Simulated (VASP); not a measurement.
All values below come from PBE GGA, VASP's PBE PAW potentials (set 64) (plane waves; VASP 6.6.1).

VASP input:

**INCAR**
```
SYSTEM=Sn
PREC=Normal; ENCUT=400; LREAL=F
LASPH=T
EDIFF=1E-5; NELM=100; NELMIN=4
ALGO=Fast; LMAXMIX=4
ISMEAR=0; SIGMA=0.05
GGA=PE
IBRION=2; NSW=20; ISIF=2
EDIFFG=-0.03
LWAVE=F; LCHARG=F
```

File POSCAR:
```
Sn
1
    0.0000000000     3.3277363531     3.3277363531
    3.3277363531     0.0000000000     3.3277363531
    3.3277363531     3.3277363531     0.0000000000
Sn
2
Direct
  0.5000000000   0.5000000000   0.5000000000
  0.7500000000   0.7500000000   0.7500000000
```

### KPOINTS
```
K-points
0
G
  8 8 8
```

POTCAR, in this order: Sn_d (PBE.64 set). Program: vasp_std.

The run wrote:

### OSZICAR
```
       N       E                     dE             d eps       ncg     rms          rms(c)
DAV:   1     0.194233824223E+03    0.19423E+03   -0.13576E+04  1044   0.193E+03
DAV:   2     0.104907777158E+02   -0.18374E+03   -0.18148E+03  1046   0.397E+02
DAV:   3    -0.716183246412E+01   -0.17653E+02   -0.17532E+02  1166   0.138E+02
DAV:   4    -0.770942141042E+01   -0.54759E+00   -0.54458E+00  1128   0.269E+01
DAV:   5    -0.772782897361E+01   -0.18408E-01   -0.18407E-01  1298   0.480E+00    0.291E+00
RMM:   6    -0.769656658066E+01    0.31262E-01   -0.23052E-02  1138   0.210E+00    0.173E+00
RMM:   7    -0.768146166517E+01    0.15105E-01   -0.51551E-02  1154   0.268E+00    0.166E-01
RMM:   8    -0.768346195115E+01   -0.20003E-02   -0.91182E-03  1107   0.105E+00    0.560E-02
RMM:   9    -0.768407428115E+01   -0.61233E-03   -0.34752E-03  1304   0.649E-01    0.584E-02
RMM:  10    -0.768418140356E+01   -0.10712E-03   -0.89679E-04  1402   0.285E-01    0.326E-02
RMM:  11    -0.768419038280E+01   -0.89792E-05   -0.96761E-05  1008   0.898E-02
   1 F= -.76841904E+01 E0= -.76838986E+01  d E =-.768419E+01
```

**OUTCAR**
```
------------------------ aborting loop because EDIFF is reached ----------------------------------------
  FORCE on cell =-STRESS in cart. coord.  units (eV):
  Direction    XX          YY          ZZ          XY          YZ          ZX
  --------------------------------------------------------------------------------------
  Total        0.0023709      0.0023709      0.0023709     -0.0000000      0.0000000     -0.0000000
  in kB        0.0515397      0.0515397      0.0515397     -0.0000000      0.0000000     -0.0000000
  external PRESSURE =       0.0515397 kB  Pullay stress =       0.0000000 kB
  volume of cell :       73.70
      direct lattice vectors                 reciprocal lattice vectors
     0.000000000  3.327736353  3.327736353    -0.150252288  0.150252288  0.150252288
     3.327736353  0.000000000  3.327736353     0.150252288 -0.150252288  0.150252288
     3.327736353  3.327736353  0.000000000     0.150252288  0.150252288 -0.150252288
 POSITION                                       TOTAL-FORCE (eV/Angst)
 -----------------------------------------------------------------------------------
      3.32774      3.32774      3.32774        -0.000000     -0.000000     -0.000000
      4.99160      4.99160      4.99160         0.000000      0.000000      0.000000
 -----------------------------------------------------------------------------------
    total drift:                               -0.000000      0.000000      0.000000
  FREE ENERGIE OF THE ION-ELECTRON SYSTEM (eV)
  ---------------------------------------------------
  free  energy   TOTEN  =        -7.6841903828 eV

  energy  without entropy=       -7.6836068354  energy(sigma->0) =       -7.68389861

 reached required accuracy - stopping structural energy minimisation
```
(Selected blocks of OUTCAR.)

The compound is Sn in the diamond structure, grey tin, stable below 13 °C. It was relaxed first, which changed the volume by +8 %.
